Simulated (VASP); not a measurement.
Here is the system:

```
CELL_PARAMETERS angstrom
      4.68734     0.00000     0.00000
     -2.34367     4.05935     0.00000
      0.00000     0.00000    10.35266
ATOMIC_POSITIONS crystal
  Hg 0.68765 0.68765 0.00000
  Hg 0.31235 0.00000 0.66667
  Hg 0.00000 0.31235 0.33333
  Te 0.51204 0.51204 0.50000
  Te 0.48796 0.00000 0.16667
  Te 0.00000 0.48796 0.83333
```

Calculation: r2SCAN meta-GGA, VASP's PBE PAW potentials (set 64) (plane waves; VASP). Run with 400 eV cut-off, 6×6×3 Γ-centred mesh, tetrahedra with Blöchl corrections, potentials Hg Te.

Unless said otherwise, spin-orbit coupling is left out, though it shifts the bands of the heavy elements here.

Question: Tabulate the total density of states (states/eV per cell) against energy (eV; zero at the valence-band maximum or, without a gap, the Fermi level).

Answer: 
```
E (eV) | DOS (states/eV)
    -9.92 |  0.00
    -9.60 |  0.00
    -9.18 |  0.00
    -8.86 |  0.00
    -8.43 |  0.00
    -8.12 |  0.00
    -7.69 | ##### 7.38
    -7.37 | #### 5.49
    -6.95 | ############################## 40.5
    -6.63 | ################ 21.9
    -6.21 |  0.01
    -5.89 |  0.00
    -5.46 |  0.00
    -5.15 |  0.16
    -4.83 | #### 5.75
    -4.40 | ## 3.02
    -4.09 | ### 4.21
    -3.66 | # 0.84
    -3.34 |  0.66
    -2.92 | ## 2.39
    -2.60 | ## 2.75
    -2.18 | #### 5.57
    -1.86 | ### 4.39
    -1.43 | ##### 6.49
    -1.12 | ### 4.22
    -0.69 | ##### 7.02
    -0.37 | ## 2.37
    -0.06 |  0.09
     0.37 |  0.00
     0.69 |  0.00
     1.11 |  0.07
     1.43 | ## 2.70
     1.85 | ### 4.32
     2.17 | ## 2.34
     2.60 | #### 5.30
     2.91 |  0.29
     3.34 | ## 2.46
     3.66 | ## 2.13
     4.08 | # 1.91
     4.40 | ### 4.11
```
Within 2 eV below the valence-band maximum the largest weight inside VASP's projection spheres is Te p.

The structure comes from a computed database's HgTe entry (P3_221); how it stands against other phases isn't given here. It was relaxed first.
